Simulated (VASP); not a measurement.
A convergence study with VASP on PbTiO3 (space group no. 221 when undisturbed): one setting is varied, all else stays as given below, so the limit is that of these other settings. One atom is moved off its site, so that forces are finite.

```
PbTiO3
1.0
    3.98985     0.00000     0.00000
    0.00000     3.98985     0.00000
    0.00000     0.00000     3.98985
Ti Pb O
1 1 3
Direct
  0.50000   0.50000   0.51253
  0.00000   0.00000   0.00000
  0.50000   0.00000   0.50000
  0.00000   0.50000   0.50000
  0.50000   0.50000   0.00000
```

These are PBE GGA, VASP's PBE PAW potentials (set 64) (plane waves; VASP) values and carry that method's errors. The tightest run used: 400 eV cut-off, 13×13×13 Γ-centred mesh, Fermi-Dirac smearing of 0.020 eV, potentials Ti_sv Pb_d O.

Unless said otherwise, spin-orbit coupling is left out, though it shifts the bands of the heavy elements here. Gaps are read on the run's mesh, which can miss a band edge.

```
setting     E (eV/atom)  pressure (GPa)  largest force (eV/Å)  gap on the mesh (eV)  irreducible k-points
----------  -----------  --------------  --------------------  --------------------  --------------------
2×2×2 mesh      -7.3924           -4.92                 1.159                 1.338                     6
3×3×3 mesh      -7.5388           -7.05                 0.259                 2.151                     6
4×4×4 mesh      -7.5484           -7.30                 0.180                 1.657                    18
```

### Question
These are the cheaper rows. Estimate the results at 13×13×13 mesh, and how far the last row shown lies from them.

### Answer

```
quantity              tightest run  last row shown is off by
--------------------  ------------  ------------------------
E (eV/atom)                -7.5521                    0.0037
pressure (GPa)               -7.39                      0.09
largest force (eV/Å)         0.156                     0.024
gap on the mesh (eV)         1.727                    -0.070
```

Left out are rungs that failed or repeat a setting and relaxations that didn't move; long series are thinned to 24 rows.

The structure is a typed PbTiO3 crystal (space group no. 221). The cell was not relaxed at this level, it is distorted from the ideal structure.
